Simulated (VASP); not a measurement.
Level of theory: SCAN meta-GGA, VASP's PBE PAW potentials (set 64) (plane waves; VASP).

A VASP calculation is set up with these files.

### INCAR
```
SYSTEM = Gd
EDIFFG = -0.01
EDIFF = 1E-7   ! SCF stop (eV)
IBRION = 2
ISIF = 4
LREAL = .FALSE.   ! projection in real space or not
LMIXTAU = .TRUE.
NSW = 30
NELM = 100
LMAXMIX = 6   ! l cut-off of mixed one-centre charges
PREC = Accurate
ISMEAR = 1   ! Methfessel-Paxton
LCHARG = .FALSE.
ALGO = Normal   ! blocked Davidson
LASPH = .TRUE.
SIGMA = 0.1   ! width (eV)
ENCUT = 520   ! plane-wave cut-off (eV)
METAGGA = SCAN
LWAVE = .FALSE.
```

File KPOINTS:
```
K-points
0
Gamma
  12 12 7
0 0 0
```

POSCAR:
```
Gd
1
    1.7712823758    -3.0679508606     0.0000000000
    1.7712823758     3.0679508606     0.0000000000
    0.0000000000     0.0000000000     5.4868123412
Gd
2
Direct
  0.3333330000   0.6666670000   0.2500000000
  0.6666670000   0.3333330000   0.7500000000
```

POTCAR, in this order: Gd_3 (PBE.64 set). Program: vasp_std.

Output of the run:

### OSZICAR
```
       N       E                     dE             d eps       ncg     rms          rms(c)
DAV:   1    -0.441117573668E+02   -0.44112E+02   -0.92792E+03  1976   0.129E+03
DAV:   2    -0.930909913747E+02   -0.48979E+02   -0.47802E+02  2151   0.249E+02
DAV:   3    -0.947773066802E+02   -0.16863E+01   -0.15991E+01  2619   0.284E+01
DAV:   4    -0.948186567072E+02   -0.41350E-01   -0.41308E-01  2720   0.396E+00
DAV:   5    -0.948202618221E+02   -0.16051E-02   -0.16042E-02  2998   0.497E-01    0.271E+01
DAV:   6    -0.920258278744E+02    0.27944E+01   -0.84325E-01  2624   0.877E+00    0.149E+01
DAV:   7    -0.906617183819E+02    0.13641E+01   -0.61977E-01  2246   0.802E+00    0.186E+00
DAV:   8    -0.916748649039E+02   -0.10131E+01   -0.59034E-01  2121   0.677E+00    0.279E+00
DAV:   9    -0.917419687928E+02   -0.67104E-01   -0.15349E-01  2031   0.590E+00    0.905E-01
DAV:  10    -0.917422269882E+02   -0.25820E-03   -0.95620E-03  2636   0.122E+00    0.866E-01
DAV:  11    -0.917473186695E+02   -0.50917E-02   -0.43429E-03  2041   0.883E-01    0.674E-01
DAV:  12    -0.917478055831E+02   -0.48691E-03   -0.10071E-01  1976   0.454E+00    0.302E-01
DAV:  13    -0.917543402563E+02   -0.65347E-02   -0.86390E-02  1976   0.394E+00    0.367E-01
DAV:  14    -0.917472825485E+02    0.70577E-02   -0.51100E-02  1976   0.296E+00    0.321E-01
DAV:  15    -0.917468923520E+02    0.39020E-03   -0.38670E-04  2506   0.178E-01    0.327E-01
DAV:  16    -0.917466604086E+02    0.23194E-03   -0.36758E-04  2046   0.236E-01    0.202E-01
DAV:  17    -0.917476128517E+02   -0.95244E-03   -0.58377E-04  1996   0.349E-01    0.145E-01
DAV:  18    -0.917462834915E+02    0.13294E-02   -0.22898E-03  1976   0.661E-01    0.617E-02
DAV:  19    -0.917465678112E+02   -0.28432E-03   -0.13369E-03  1976   0.526E-01    0.749E-02
DAV:  20    -0.917463982650E+02    0.16955E-03   -0.16213E-04  2106   0.184E-01    0.595E-02
DAV:  21    -0.917464382576E+02   -0.39993E-04   -0.79257E-05  2036   0.110E-01    0.100E-01
DAV:  22    -0.917464081499E+02    0.30108E-04   -0.90284E-05  1996   0.116E-01    0.648E-02
DAV:  23    -0.917463445176E+02    0.63632E-04   -0.57035E-04  1976   0.310E-01    0.724E-02
DAV:  24    -0.917462262353E+02    0.11828E-03   -0.24003E-04  1976   0.222E-01    0.156E-02
DAV:  25    -0.917462209140E+02    0.53212E-05   -0.32013E-06  2767   0.190E-02    0.175E-02
DAV:  26    -0.917462278071E+02   -0.68930E-05   -0.34027E-06  2011   0.236E-02    0.235E-02
DAV:  27    -0.917462265272E+02    0.12799E-05   -0.42300E-06  2006   0.286E-02    0.113E-02
DAV:  28    -0.917462271857E+02   -0.65847E-06   -0.83878E-06  1991   0.412E-02    0.541E-03
DAV:  29    -0.917462269911E+02    0.19455E-06   -0.20840E-06  2011   0.206E-02    0.412E-03
DAV:  30    -0.917462267476E+02    0.24350E-06   -0.18598E-07  2078   0.538E-03    0.280E-03
DAV:  31    -0.917462269922E+02   -0.24456E-06   -0.29048E-07  2011   0.736E-03    0.232E-03
DAV:  32    -0.917462271050E+02   -0.11281E-06   -0.28021E-07  2001   0.736E-03    0.137E-03
DAV:  33    -0.917462279695E+02   -0.86448E-06   -0.14662E-07  1574   0.522E-03    0.531E-04
DAV:  34    -0.917462282282E+02   -0.25870E-06   -0.13705E-08  1023   0.142E-03    0.388E-04
DAV:  35    -0.917462284073E+02   -0.17911E-06   -0.50748E-09  1003   0.803E-04    0.376E-04
DAV:  36    -0.917462284709E+02   -0.63607E-07   -0.20554E-09  1003   0.322E-04
   1 F= -.91746228E+02 E0= -.91746818E+02  d E =-.917462E+02
       N       E                     dE             d eps       ncg     rms          rms(c)
DAV:   1    -0.917484980488E+02   -0.22696E-02   -0.10172E-01  1996   0.238E+00    0.194E-01
DAV:   2    -0.917471201429E+02    0.13779E-02   -0.23543E-03  2356   0.427E-01    0.134E-01
DAV:   3    -0.917471045253E+02    0.15618E-04   -0.55110E-04  2226   0.269E-01    0.567E-02
DAV:   4    -0.917470595403E+02    0.44985E-04   -0.30347E-04  2479   0.197E-01    0.314E-02
DAV:   5    -0.917470770104E+02   -0.17470E-04   -0.28387E-04  1976   0.238E-01    0.226E-02
DAV:   6    -0.917470636510E+02    0.13359E-04   -0.18495E-04  1986   0.172E-01    0.867E-03
DAV:   7    -0.917470539319E+02    0.97191E-05   -0.58293E-05  2021   0.835E-02    0.847E-03
DAV:   8    -0.917470549197E+02   -0.98785E-06   -0.41430E-06  2635   0.255E-02    0.467E-03
DAV:   9    -0.917470559278E+02   -0.10081E-05   -0.53222E-07  2522   0.854E-03    0.740E-03
DAV:  10    -0.917470559354E+02   -0.75729E-08   -0.68839E-08  1183   0.349E-03
   2 F= -.91747056E+02 E0= -.91747500E+02  d E =-.827464E-03
       N       E                     dE             d eps       ncg     rms          rms(c)
DAV:   1    -0.917486466962E+02   -0.15908E-02   -0.98537E-02  1996   0.234E+00    0.189E-01
DAV:   2    -0.917473054163E+02    0.13413E-02   -0.22828E-03  2366   0.419E-01    0.136E-01
DAV:   3    -0.917472930933E+02    0.12323E-04   -0.50911E-04  2226   0.258E-01    0.607E-02
DAV:   4    -0.917472478944E+02    0.45199E-04   -0.30958E-04  2464   0.200E-01    0.326E-02
DAV:   5    -0.917472619985E+02   -0.14104E-04   -0.23920E-04  1976   0.215E-01    0.246E-02
DAV:   6    -0.917472447737E+02    0.17225E-04   -0.12897E-04  2001   0.133E-01    0.827E-03
DAV:   7    -0.917472443286E+02    0.44515E-06   -0.50733E-05  2026   0.773E-02    0.899E-03
DAV:   8    -0.917472450620E+02   -0.73347E-06   -0.45783E-06  2554   0.270E-02    0.490E-03
DAV:   9    -0.917472459258E+02   -0.86380E-06   -0.69673E-07  2483   0.105E-02    0.764E-03
DAV:  10    -0.917472453190E+02    0.60687E-06   -0.39248E-07  2016   0.883E-03    0.536E-03
DAV:  11    -0.917472439189E+02    0.14001E-05   -0.16110E-06  1991   0.187E-02    0.144E-03
DAV:  12    -0.917472437680E+02    0.15093E-06   -0.41475E-08  1073   0.218E-03    0.690E-04
DAV:  13    -0.917472437867E+02   -0.18765E-07   -0.12052E-08  1018   0.623E-04
   3 F= -.91747244E+02 E0= -.91747495E+02  d E =-.101532E-02
```

File OUTCAR:
```
------------------------ aborting loop because EDIFF is reached ----------------------------------------
  FORCE on cell =-STRESS in cart. coord.  units (eV):
  Direction    XX          YY          ZZ          XY          YZ          ZX
  --------------------------------------------------------------------------------------
  Total        0.8476254      0.8476252      0.8266120      0.0000000     -0.0000000     -0.0000000
  in kB       22.7734184     22.7734151     22.2088468      0.0000000     -0.0000000     -0.0000000
  external PRESSURE =      22.5852268 kB  Pullay stress =       0.0000000 kB
  volume of cell :       59.63
      direct lattice vectors                 reciprocal lattice vectors
     1.763677073 -3.054778076 -0.000000000     0.283498611 -0.163678011  0.000000000
     1.763677073  3.054778076 -0.000000000     0.283498611  0.163678011  0.000000000
     0.000000000  0.000000000  5.534234699     0.000000000  0.000000000  0.180693457
 POSITION                                       TOTAL-FORCE (eV/Angst)
 -----------------------------------------------------------------------------------
      1.76368      1.01826      1.38356         0.000000      0.000000     -0.000000
      1.76368     -1.01826      4.15068        -0.000000     -0.000000      0.000000
 -----------------------------------------------------------------------------------
    total drift:                                0.000000      0.000110     -0.000011
  FREE ENERGIE OF THE ION-ELECTRON SYSTEM (eV)
  ---------------------------------------------------
  free  energy   TOTEN  =       -91.7472437867 eV

  energy  without entropy=      -91.7479982258  energy(sigma->0) =      -91.74749527

 reached required accuracy - stopping structural energy minimisation
```
(Selected blocks of OUTCAR.)

File CONTCAR:
```
Gd
   1.00000000000000
     1.7636770733914930   -3.0547780761405123   -0.0000000000000000
     1.7636770733914930    3.0547780761405123   -0.0000000000000000
     0.0000000000000000    0.0000000000000000    5.5342346990643563
  Gd
     2
Direct
     0.3333330000000032    0.6666669999999968    0.2500000000000000
     0.6666669999999968    0.3333330000000032    0.7500000000000000
```

File OUTCAR:
```
 val. band max:        3.6727250541   @ k =   0.1667   0.0833   0.4286

 cond. band min:       3.6865207214   @ k =   0.4167   0.0833   0.2857


 Fermi energy:         3.6734699626

 k-point     1 :       0.0000    0.0000    0.0000
  band No.  band energies     occupation
      1     -19.0850      2.00000
      2     -18.1391      2.00000
      3     -18.1391      2.00000
      4     -17.9702      2.00000
      5     -17.9701      2.00000
      6     -17.8958      2.00000
      7      -1.5293      2.00000
      8       1.2927      2.00000
      9       5.5280     -0.00000
     10       5.5281     -0.00000
     11       5.6457     -0.00000
     12       5.9722      0.00000
     13       6.3745      0.00000

 k-point     2 :       0.0833   -0.0000    0.0000
  band No.  band energies     occupation
      1     -19.0606      2.00000
      2     -18.1918      2.00000
      3     -18.1569      2.00000
      4     -18.0260      2.00000
      5     -17.9761      2.00000
      6     -17.9071      2.00000
      7      -1.3305      2.00000
      8       1.4791      2.00000
      9       5.0808     -0.00000
     10       5.3174     -0.00000
     11       5.7141      0.00000
     12       6.1491      0.00000
     13       6.3155      0.00000

 k-point     3 :       0.1667    0.0000    0.0000
  band No.  band energies     occupation
      1     -18.9908      2.00000
      2     -18.3357      2.00000
      3     -18.2033      2.00000
      4     -18.1724      2.00000
      5     -17.9940      2.00000
      6     -17.9412      2.00000
      7      -0.7732      2.00000
      8       1.9589      2.00000
      9       4.4281     -0.00000
     10       4.5449     -0.00000
     11       5.6894      0.00000
     12       6.2623      0.00000
     13       6.3606      0.00000

 k-point     4 :       0.2500    0.0000    0.0000
  band No.  band energies     occupation
      1     -18.8848      2.00000
      2     -18.5311      2.00000
      3     -18.3597      2.00000
...
```

The 4f electrons are frozen in the core of the lanthanide potential, so 4f levels and their magnetism are missing. The run isn't spin-polarised, though Gd is ferromagnetic at low temperature, so the spin polarisation of its 5d and 6s electrons is missing too. Gd is a metal: the band maximum and minimum printed above are only the mesh's levels next to the Fermi energy, not the edges of a gap.

The compound is Gd in the hcp structure. This cell is one point of a volume scan, at 0.94 of the reference volume. Symmetry was kept, so distortions that lower it aren't found.
